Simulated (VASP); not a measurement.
Level of theory: PBE GGA, VASP's PBE PAW potentials (set 64) (plane waves; VASP 6.6.1).

VASP input:

INCAR:
```
SYSTEM = AgCl
PREC = Accurate
ENCUT = 480
EDIFF = 1E-7
NELM = 100
ALGO = Normal
LREAL = .FALSE.
LASPH = .TRUE.
ISMEAR = 0
SIGMA = 0.05
GGA = PE
LMAXMIX = 4
LWAVE = .FALSE.
LCHARG = .FALSE.
ISIF = 3
IBRION = 2
NSW = 40
EDIFFG = -0.01
PSTRESS = 100
```

### KPOINTS
```
Automatic mesh
0
Gamma
8 8 8
0 0 0
```

POSCAR:
```
AgCl
1
    0.0000000000     2.7985296693     2.7985296693
    2.7985296693     0.0000000000     2.7985296693
    2.7985296693     2.7985296693     0.0000000000
Ag Cl
1 1
Direct
  0.0000000000   0.0000000000   0.0000000000
  0.5000000000   0.5000000000   0.5000000000
```

POTCAR, in this order: Ag Cl (PBE.64 set). Program: vasp_std.

Energy and stress use the plane-wave basis of the starting cell.

**Question.** What does the run give for the energy per atom (σ→0), volume per atom, band gap (on the k-mesh)?

**Answer.** 
- energy per atom (σ→0): -2.616 eV/atom
- band gap (on the k-mesh): 0.92 eV
- volume per atom: 18.83 Å^3/atom

### OSZICAR
```
...
DAV:   3    -0.523384732909E+01    0.29668E-01   -0.89663E-02   784   0.279E+00    0.119E+00
DAV:   4    -0.523174147886E+01    0.21059E-02   -0.44484E-03   809   0.763E-01    0.307E-01
DAV:   5    -0.523160703591E+01    0.13444E-03   -0.18357E-03   879   0.673E-01    0.606E-02
DAV:   6    -0.523152378908E+01    0.83247E-04   -0.37327E-04   759   0.263E-01    0.174E-02
DAV:   7    -0.523152453725E+01   -0.74817E-06   -0.11231E-05   839   0.445E-02    0.931E-03
DAV:   8    -0.523152467475E+01   -0.13750E-06   -0.92274E-07   789   0.126E-02    0.279E-03
DAV:   9    -0.523152458936E+01    0.85390E-07   -0.11870E-07   447   0.427E-03
   3 F= -.28812325E+01 E0= -.28812325E+01  d E =-.216169E+00
```

The compound is AgCl in the rock salt structure. This run relaxes it under an external pressure of 10 GPa. F and E0 in the last line of OSZICAR are therefore enthalpies, which include the pressure–volume term; the energy per atom above leaves it out. Symmetry was kept, so distortions that lower it aren't found.
